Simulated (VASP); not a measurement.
# Cu5C2 in VASP: a series of runs

Aim: see how the results for Cu5C2 move with the level of theory and the settings. Levels: vdW-DF, vdW-DF2. Tasks: single point.

All numbers are computed with VASP 6.6.1; they aren't measurements. Logs are shortened: lines on timing, memory, paths and dates and some standing lists are left out, and cuts for length are marked.

### 1 The slab as given

The cell holds a slab with vacuum, 7 atoms: a = 2.556 Å, b = 2.556 Å, c = 25.348 Å, α = 90.00°, β = 90.00°, γ = 120.00°.

The cell was built by a generator and needn't be a form met in nature.

### 2 Single point, vdW-DF

INCAR

```
SYSTEM = Cu5C2
PREC = Accurate
ENCUT = 520
EDIFF = 1E-6
ISMEAR = -1
SIGMA = 0.05
LREAL = .FALSE.
LASPH = .TRUE.
NELM = 60
ALGO = Normal
ISIF = 2
LWAVE = .FALSE.
LCHARG = .FALSE.
GGA = RE
LUSE_VDW = .TRUE.
AGGAC = 0.0
```

KPOINTS

```
Automatic mesh
0
G
  12 12 1
  0 0 0
```

POSCAR

```
Cu5C2
1.0
    2.5560000000      0.0000000000      0.0000000000
   -1.2780000000      2.2135609321      0.0000000000
    0.0000000000      0.0000000000     25.3480000000
Cu C
5 2
Direct
    0.0000000000      0.0000000000      0.2564304876
    0.3333333333      0.6666666667      0.3387643996
    0.6666666667      0.3333333333      0.4210983115
    0.0000000000      0.0000000000      0.5034322234
    0.3333333333      0.6666666667      0.5857661354
    0.3333333333      0.6666666667      0.7435695124
    0.6666666667      0.3333333333      0.7435695124
```

Potentials or basis: VASP PAW PBE potentials, release 64 (Cu, C).

The run is started by

```sh
cat potpaw_PBE.64/Cu/POTCAR potpaw_PBE.64/C/POTCAR > POTCAR
mpirun -np 1 vasp_std > vasp.out
```

OUTCAR:

```text
SYSTEM = Cu5C2
   PREC = Accurate
   ENCUT = 520
   EDIFF = 1E-6
   ISMEAR = -1
   LREAL = .FALSE.
   LASPH = .TRUE.
   NELM = 60
   ISIF = 2
   GGA = RE

 ion  position               nearest neighbor table
   1  0.000  0.000  0.256-   2 2.56   2 2.56   2 2.56
   2  0.333  0.667  0.339-   3 2.56   3 2.56   3 2.56   1 2.56   1 2.56   1 2.56
   3  0.667  0.333  0.421-   4 2.56   2 2.56   2 2.56   4 2.56   4 2.56   2 2.56
   4  0.000  0.000  0.503-   3 2.56   3 2.56   3 2.56   5 2.56   5 2.56   5 2.56
   5  0.333  0.667  0.586-   4 2.56   4 2.56   4 2.56
   6  0.333  0.667  0.744-   7 1.48   7 1.48   7 1.48
   7  0.667  0.333  0.744-   6 1.48   6 1.48   6 1.48

  LATTYP: Found a hexagonal cell.
 ALAT       =     2.5560000000
 C/A-ratio  =     9.9170579030

  Lattice vectors:

 A1 = (   2.5560000000,   0.0000000000,   0.0000000000)
 A2 = (  -1.2780000000,   2.2135609321,   0.0000000000)
 A3 = (   0.0000000000,   0.0000000000,  25.3480000000)

Analysis of symmetry for initial positions (statically):
=====================================================================
 Subroutine PRICEL returns:
 Original cell was already a primitive cell.

 Routine SETGRP: Setting up the symmetry group for a
 hexagonal supercell.

 Subroutine GETGRP returns: Found  6 space group operations
 (whereof  6 operations were pure point group operations)
 out of a pool of 24 trial point group operations.

The static configuration has the point symmetry C_3v.

Analysis of symmetry for dynamics (positions and initial velocities):
=====================================================================
 Subroutine PRICEL returns:
 Original cell was already a primitive cell.

 Routine SETGRP: Setting up the symmetry group for a
 hexagonal supercell.

 Subroutine GETGRP returns: Found  6 space group operations
 (whereof  6 operations were pure point group operations)
 out of a pool of 24 trial point group operations.

The dynamic configuration has the point symmetry C_3v.

 Subroutine INISYM returns: Found  6 space group operations
 (whereof  6 operations are pure point group operations),
 and found     1 'primitive' translations

----------------------------------------------------------------------------------------

                                     Primitive cell

  volume of cell :     143.4155

  direct lattice vectors                    reciprocal lattice vectors
[... 96 lines left out ...]
   NFREE  =      0    steps in history (QN), initial steepest desc. (CG)
   ISIF   =      2    stress and relaxation
   ISYM   =      2    0-nonsym 1-usesym 2-fastsym
   POTIM  = 0.5000    time-step for ionic-motion
   TEBEG  =    0.0;   TEEND  =   0.0 temperature during run
   PSTRESS=    0.0 pullay stress
   NELECT =      63.0000    total number of electrons
   NUPDOWN=      -1.0000    fix difference up-down
   EMIN   =  10.00;   EMAX   =-10.00  energy-range for DOS
   EFERMI =   0.00;   METHOD = LEGACY
   ISMEAR =    -1;   SIGMA  =   0.05  broadening in eV -4-tet -1-fermi 0-gaus
   EFERMI_NEDOS =   21; number of points for ismear=-14 and -15
   IALGO  =     38    algorithm
   IMIX   =      4    mixing-type and parameters
     AMIX     =   0.40;   BMIX     =  1.00
     AMIX_MAG =   1.60;   BMIX_MAG =  1.00
  volume/ion in A,a.u.               =      20.49       138.26
  Fermi-wavevector in a.u.,A,eV,Ry     =   1.244485  2.351736 21.071927  1.548743
  Thomas-Fermi vector in A             =   2.378750
   LORBIT       =      0    0 simple, 1 ext, 2 COOP (PROOUT), +10 PAW based schemes
   GGA     = RE    functional components
   LHFCALC =     F    Hartree Fock is set to
   AEXX    =    0.0000 exact exchange contribution
   IVDW_NL    =     1    kernel type
   BPARAM     = 6.3000
   IVDW    =     0    specifies the selected vdW correction
   LEPSILON=     F    determine dielectric tensor
   LRPA    =     F    only Hartree local field effects (RPA)
 non-spin polarized calculation
  energy-cutoff  :      520.00
  volume of cell :      143.42
 maximum number of plane-waves:      3899
 NGX is ok and might be reduce to    20
   NGX =  9   NGY =  9   NGZ = 95

 number of electron      62.9999991 magnetization

 Free energy of the ion-electron system (eV)
  ---------------------------------------------------
  ext. energy  EPLUGINS =         0.00000000
  ---------------------------------------------------
  free energy    TOTEN  =       -14.43970279 eV

  energy without entropy =      -14.42032180  energy(sigma->0) =      -14.43001230

 E-fermi :   1.5514     XC(G=0):  -7.4718

 val. band max:        1.5489365363   @ k =   0.3333   0.3333   0.0000
 cond. band min:       1.5518279803   @ k =   0.3333   0.3333   0.0000
 fundamental gap:      0.0028914440
 Fermi energy:         1.5513539432

 k-point     1 :       0.0000    0.0000    0.0000
  band No.  band energies     occupation
      1     -17.1035      2.00000
      2      -7.3500      2.00000
      3      -6.5030      2.00000
      4      -5.3830      2.00000
      5      -5.1416      2.00000
      6      -3.9682      2.00000
[... 749 lines left out ...]
     36       5.9967      0.00000
     37       6.9819      0.00000

------------------------ aborting loop because EDIFF is reached ----------------------------------------

  FORCE on cell =-STRESS in cart. coord.  units (eV):
  Direction    XX          YY          ZZ          XY          YZ          ZX
  --------------------------------------------------------------------------------------
  -------------------------------------------------------------------------------------
  Total       -1.2929287     -1.2929287      2.1689027      0.0000000     -0.0000000      0.0000000
  in kB      -14.4440547    -14.4440547     24.2300673      0.0000000     -0.0000000      0.0000000
  external PRESSURE =      -1.5526807 kB  Pullay stress =       0.0000000 kB

 VOLUME and BASIS-vectors are now :
 -----------------------------------------------------------------------------
  energy-cutoff  :      520.00
  volume of cell :      143.42
      direct lattice vectors                 reciprocal lattice vectors
     2.556000000  0.000000000  0.000000000     0.391236307  0.225880387  0.000000000
    -1.278000000  2.213560932  0.000000000     0.000000000  0.451760774  0.000000000
     0.000000000  0.000000000 25.348000000     0.000000000  0.000000000  0.039450844

 POSITION                                       TOTAL-FORCE (eV/Angst)
 -----------------------------------------------------------------------------------
      0.00000      0.00000      6.50000        -0.000000      0.000000     -0.294450
     -0.00000      1.47571      8.58700        -0.000000      0.000000      0.034496
      1.27800      0.73785     10.67400         0.000000      0.000000      0.002484
      0.00000      0.00000     12.76100        -0.000000      0.000000     -0.036229
     -0.00000      1.47571     14.84800         0.000000      0.000000      0.317615
     -0.00000      1.47571     18.84800        -0.000000     -0.000000     -0.014166
      1.27800      0.73785     18.84800        -0.000000      0.000000     -0.009749
 -----------------------------------------------------------------------------------
    total drift:                                0.000002     -0.000000     -0.001369

  FREE ENERGIE OF THE ION-ELECTRON SYSTEM (eV)
  ---------------------------------------------------
  free  energy   TOTEN  =       -14.4397027906 eV

  energy  without entropy=      -14.4203218025  energy(sigma->0) =      -14.43001230

Total vdW correction in eV:     12.1910588
```

stdout:

```text
POSCAR found type information on POSCAR CuC
 POSCAR found :  2 types and       7 ions
 scaLAPACK will be used
 -----------------------------------------------------------------------------
|                                                                             |
|                                                                             |
|     You have switched on vdW-DFT.                                           |
[... 16 lines left out ...]
 -----------------------------------------------------------------------------

 LDA part: xc-table for (Slater+PW92), standard interpolation
 POSCAR, INCAR and KPOINTS ok, starting setup
 FFT: planning ... GRIDC
 FFT: planning ... GRID_SOFT
 FFT: planning ... GRID
 WAVECAR not read
 entering main loop
```

Wall time 8.5 min (1 thread of Intel Xeon Platinum 8259CL at 2.50GHz (Skylake/Cascade Lake), shared host); peak memory 0.67 GiB.

What came out:

* Free energy: -14.4397 eV
* Largest force: 0.318 eV/Å
* Band gap on the k mesh: none (metal or under the smearing width)

Forces in eV/Å, atoms in the order of the input:
```
Cu   0.000  0.000 -0.294
Cu   0.000  0.000  0.034
Cu   0.000  0.000  0.002
Cu   0.000  0.000 -0.036
Cu   0.000  0.000  0.318
C    0.000  0.000 -0.014
C    0.000  0.000 -0.010
```

Caveat: the PAW data sets were made with another functional, which shifts forces and pressure a little.

### 3 Single point, vdW-DF2

INCAR, as its differences from that of step 2:

```diff
@@ -13,4 +13,5 @@
 LCHARG = .FALSE.
-GGA = RE
+GGA = ML
 LUSE_VDW = .TRUE.
 AGGAC = 0.0
+ZAB_VDW = -1.8867
```

KPOINTS is that of step 2.

POSCAR is that of step 2.

Potentials or basis: VASP PAW PBE potentials, release 64 (Cu, C).

The run is started by

```sh
cat potpaw_PBE.64/Cu/POTCAR potpaw_PBE.64/C/POTCAR > POTCAR
mpirun -np 1 vasp_std > vasp.out
```

Run time: 8.4 min. Hardware: 1 thread of Intel Xeon Platinum 8259CL at 2.50GHz (Skylake/Cascade Lake), shared host; peak memory 0.68 GiB.

It converged, with:

- Free energy: -16.0807 eV
- Largest force: 0.511 eV/Å
- Band gap on the k mesh: none (metal or under the smearing width)

Forces in eV/Å, atoms in the order of the input:
```
Cu   0.000  0.000 -0.478
Cu   0.000  0.000  0.046
Cu   0.000  0.000  0.005
Cu   0.000  0.000 -0.051
Cu   0.000  0.000  0.511
C    0.000  0.000 -0.020
C    0.000  0.000 -0.013
```

Levels at points of the mesh, in eV from the Fermi level:
| k point | band 30 | band 31 | band 32 | band 33 | band 34 | band 35 |
| --- | --- | --- | --- | --- | --- | --- |
| (0.00, 0.00, 0.00) | -1.76 | -1.76 | -1.67 | -1.67 | -0.98 | -0.18 |
| (0.50, 0.00, 0.00) | -0.15 | 0.64 | 1.17 | 1.51 | 1.65 | 1.76 |

Caveat: the PAW data sets were made with another functional, which shifts forces and pressure a little.
